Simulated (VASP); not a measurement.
Method: LDA (Ceperley-Alder, Perdew-Zunger), VASP's LDA PAW potentials (set 64) (plane waves; VASP).

VASP ran on this input.

### INCAR
```
# general
SYSTEM =Ga2O3
PREC   =Accurate
ENCUT  =620
LREAL  =.FALSE.
LASPH  =.TRUE.

# electronic loop
EDIFF  =1E-6
NELM   =100
ALGO   =Normal
LMAXMIX=4

# smearing
ISMEAR =0
SIGMA  =0.05

# ions
IBRION =2
NSW    =40
ISIF   =4
EDIFFG =-0.005

# output
LWAVE  =.FALSE.
LCHARG =.FALSE.
```

POSCAR:
```
Ga2O3
1
    4.5288983815    -2.4047577893    -0.0038452022
    4.5288983815     2.4047577893    -0.0038452022
    3.2553859756     0.0000000000     3.9618505281
Ga O
4 6
Direct
  0.8556724350   0.8556724350   0.8556724350
  0.3556724350   0.3556724350   0.3556724350
  0.1443275650   0.1443275650   0.1443275650
  0.6443275650   0.6443275650   0.6443275650
  0.4474255976   0.0525744024   0.7500000000
  0.0525744024   0.7500000000   0.4474255976
  0.5525744024   0.9474255976   0.2500000000
  0.2500000000   0.5525744024   0.9474255976
  0.9474255976   0.2500000000   0.5525744024
  0.7500000000   0.4474255976   0.0525744024
```

**KPOINTS**
```
Automatic mesh
0
Gamma
6 6 6
0 0 0
```

POTCAR, in this order: Ga_d O (LDA.64 set). Program: vasp_std.

The run wrote:

OSZICAR:
```
       N       E                     dE             d eps       ncg     rms          rms(c)
DAV:   1     0.128980263890E+04    0.12898E+04   -0.45198E+04  4004   0.365E+03
DAV:   2     0.213037394342E+03   -0.10768E+04   -0.10290E+04  3384   0.905E+02
DAV:   3    -0.541782280919E+02   -0.26722E+03   -0.26114E+03  3768   0.294E+02
DAV:   4    -0.756898342501E+02   -0.21512E+02   -0.21315E+02  4120   0.894E+01
DAV:   5    -0.765230104667E+02   -0.83318E+00   -0.83115E+00  4452   0.180E+01    0.172E+01
DAV:   6    -0.676481546463E+02    0.88749E+01   -0.30954E+01  6136   0.697E+01    0.437E+00
DAV:   7    -0.677325107427E+02   -0.84356E-01   -0.38420E+00  3652   0.108E+01    0.313E+00
DAV:   8    -0.676380666553E+02    0.94444E-01   -0.55699E-01  5364   0.742E+00    0.122E+00
DAV:   9    -0.676047061943E+02    0.33360E-01   -0.23548E-01  5348   0.614E+00    0.195E-01
DAV:  10    -0.676048810167E+02   -0.17482E-03   -0.15294E-02  4852   0.125E+00    0.565E-02
DAV:  11    -0.676049332795E+02   -0.52263E-04   -0.16389E-03  4040   0.477E-01    0.144E-02
DAV:  12    -0.676049521476E+02   -0.18868E-04   -0.27892E-04  4188   0.169E-01    0.961E-03
DAV:  13    -0.676049536949E+02   -0.15473E-05   -0.34151E-05  4140   0.547E-02    0.705E-03
DAV:  14    -0.676049530676E+02    0.62728E-06   -0.65948E-06  4036   0.309E-02
   1 F= -.67604953E+02 E0= -.67604953E+02  d E =-.676050E+02
       N       E                     dE             d eps       ncg     rms          rms(c)
DAV:   1    -0.676362941799E+02   -0.31340E-01   -0.11615E+00  3512   0.633E+00    0.112E+00
DAV:   2    -0.676222523253E+02    0.14042E-01   -0.42765E-02  4324   0.214E+00    0.674E-01
DAV:   3    -0.676129042664E+02    0.93481E-02   -0.10511E-02  5304   0.120E+00    0.409E-02
DAV:   4    -0.676132358672E+02   -0.33160E-03   -0.37387E-03  3556   0.494E-01    0.317E-02
DAV:   5    -0.676132211952E+02    0.14672E-04   -0.13736E-04  4832   0.901E-02    0.127E-02
DAV:   6    -0.676132212687E+02   -0.73494E-07   -0.17827E-05  4312   0.404E-02    0.449E-03
DAV:   7    -0.676132212260E+02    0.42639E-07   -0.16093E-06  2480   0.120E-02
   2 F= -.67613221E+02 E0= -.67613221E+02  d E =-.826816E-02
       N       E                     dE             d eps       ncg     rms          rms(c)
DAV:   1    -0.676184852306E+02   -0.52640E-02   -0.22150E-01  3532   0.276E+00    0.489E-01
DAV:   2    -0.676157940641E+02    0.26912E-02   -0.81675E-03  4300   0.941E-01    0.294E-01
DAV:   3    -0.676140081351E+02    0.17859E-02   -0.20283E-03  5372   0.524E-01    0.181E-02
DAV:   4    -0.676140685122E+02   -0.60377E-04   -0.68704E-04  3516   0.210E-01    0.137E-02
DAV:   5    -0.676140657130E+02    0.27992E-05   -0.26137E-05  4840   0.410E-02    0.506E-03
DAV:   6    -0.676140657514E+02   -0.38386E-07   -0.32960E-06  3184   0.174E-02
   3 F= -.67614066E+02 E0= -.67614066E+02  d E =-.911268E-02
       N       E                     dE             d eps       ncg     rms          rms(c)
DAV:   1    -0.676142945042E+02   -0.22879E-03   -0.54474E-01  4260   0.374E+00    0.134E-01
DAV:   2    -0.676156232305E+02   -0.13287E-02   -0.15824E-02  4468   0.880E-01    0.750E-02
DAV:   3    -0.676155262352E+02    0.96995E-04   -0.40677E-04  4876   0.146E-01    0.123E-02
DAV:   4    -0.676155308867E+02   -0.46515E-05   -0.69050E-05  3596   0.616E-02    0.497E-03
DAV:   5    -0.676155303691E+02    0.51758E-06   -0.27512E-06  3280   0.132E-02
   4 F= -.67615530E+02 E0= -.67615530E+02  d E =-.146462E-02
       N       E                     dE             d eps       ncg     rms          rms(c)
DAV:   1    -0.676155306766E+02    0.21008E-06   -0.28883E-02  4300   0.860E-01    0.305E-02
DAV:   2    -0.676155946881E+02   -0.64012E-04   -0.77571E-04  4444   0.198E-01    0.175E-02
DAV:   3    -0.676155893497E+02    0.53384E-05   -0.22150E-05  4972   0.354E-02    0.264E-03
DAV:   4    -0.676155896248E+02   -0.27504E-06   -0.38497E-06  3184   0.152E-02
   5 F= -.67615590E+02 E0= -.67615590E+02  d E =-.152387E-02
       N       E                     dE             d eps       ncg     rms          rms(c)
DAV:   1    -0.676152748735E+02    0.31448E-03   -0.31096E-01  3400   0.280E+00    0.118E-01
DAV:   2    -0.676160561452E+02   -0.78127E-03   -0.10615E-02  4700   0.685E-01    0.744E-02
DAV:   3    -0.676159523369E+02    0.10381E-03   -0.32270E-04  4192   0.129E-01    0.395E-02
DAV:   4    -0.676159210485E+02    0.31288E-04   -0.11781E-04  5012   0.822E-02    0.675E-03
DAV:   5    -0.676159231588E+02   -0.21103E-05   -0.32263E-05  3584   0.397E-02    0.381E-03
DAV:   6    -0.676159230600E+02    0.98880E-07   -0.83467E-07  2208   0.905E-03
   6 F= -.67615923E+02 E0= -.67615923E+02  d E =-.333435E-03
       N       E                     dE             d eps       ncg     rms          rms(c)
DAV:   1    -0.676159191400E+02    0.40188E-05   -0.10053E-02  3408   0.504E-01    0.212E-02
DAV:   2    -0.676159441306E+02   -0.24991E-04   -0.34124E-04  4732   0.123E-01    0.134E-02
DAV:   3    -0.676159407111E+02    0.34195E-05   -0.10089E-05  3976   0.223E-02    0.700E-03
DAV:   4    -0.676159397144E+02    0.99667E-06   -0.34492E-06  3324   0.141E-02
   7 F= -.67615940E+02 E0= -.67615940E+02  d E =-.350090E-03
```

### OUTCAR
```
------------------------ aborting loop because EDIFF is reached ----------------------------------------
  FORCE on cell =-STRESS in cart. coord.  units (eV):
  Direction    XX          YY          ZZ          XY          YZ          ZX
  --------------------------------------------------------------------------------------
  Total       14.5253522     14.5128949     14.5141764      0.0000000      0.0000000      0.0040044
  in kB      269.4898304    269.2587089    269.2824841      0.0000000      0.0000000      0.0742938
  external PRESSURE =     269.3436744 kB  Pullay stress =       0.0000000 kB
  volume of cell :       86.36
      direct lattice vectors                 reciprocal lattice vectors
     4.489604371 -2.416994569 -0.023883775     0.110890497 -0.206868483 -0.089832464
     4.489604371  2.416994569 -0.023883775     0.110890497  0.206868483 -0.089832464
     3.209611830 -0.000000000  3.961991419     0.001336946  0.000000000  0.251315265
 POSITION                                       TOTAL-FORCE (eV/Angst)
 -----------------------------------------------------------------------------------
     10.44127     -0.00000      3.35303         0.002711     -0.000000      0.000870
      4.34686     -0.00000      1.39592         0.002711     -0.000000      0.000870
      1.74755     -0.00000      0.56119        -0.002711     -0.000000     -0.000870
      7.84196     -0.00000      2.51831        -0.002711     -0.000000     -0.000870
      4.65201     -0.95583      2.95955        -0.000000     -0.000391      0.000000
      5.03891      1.68641      1.75474        -0.000103      0.000195      0.000322
      7.53681      0.95583      0.95467         0.000000      0.000391      0.000000
      6.64372      0.73058      3.73574        -0.000103     -0.000195      0.000322
      7.14991     -1.68641      2.15948         0.000103     -0.000195     -0.000322
      5.54510     -0.73058      0.17849         0.000103      0.000195     -0.000322
 -----------------------------------------------------------------------------------
    total drift:                                0.000000     -0.000000      0.000000
  FREE ENERGIE OF THE ION-ELECTRON SYSTEM (eV)
  ---------------------------------------------------
  free  energy   TOTEN  =       -67.6159397144 eV

  energy  without entropy=      -67.6159397144  energy(sigma->0) =      -67.61593971

 reached required accuracy - stopping structural energy minimisation
```
(Selected blocks of OUTCAR.)

### CONTCAR
```
Ga2O3
   1.00000000000000
     4.4896043711796620   -2.4169945693100536   -0.0238837750557387
     4.4896043711796620    2.4169945693100536   -0.0238837750557387
     3.2096118301071201   -0.0000000000000000    3.9619914186005869
  Ga              O
     4     6
Direct
     0.8566267965578523    0.8566267965578523    0.8566267965418989
     0.3566267965578524    0.3566267965578524    0.3566267965418989
     0.1433732034421476    0.1433732034421476    0.1433732034581011
     0.6433732034421477    0.6433732034421477    0.6433732034581011
     0.4477302598385421    0.0522697401614579    0.7500000000000000
     0.0522697401646114    0.7500000000031536    0.4477302598342039
     0.5522697401614579    0.9477302598385421    0.2500000000000000
     0.2500000000031535    0.5522697401646114    0.9477302598342038
     0.9477302598353886    0.2499999999968464    0.5522697401657962
     0.7499999999968464    0.4477302598353887    0.0522697401657962
```

The compound is Ga2O3 in the corundum structure, the α form, which is metastable at ambient pressure, where monoclinic β is stable. This cell is one point of a volume scan, at 0.91 of the reference volume. Symmetry was kept, so distortions that lower it aren't found.
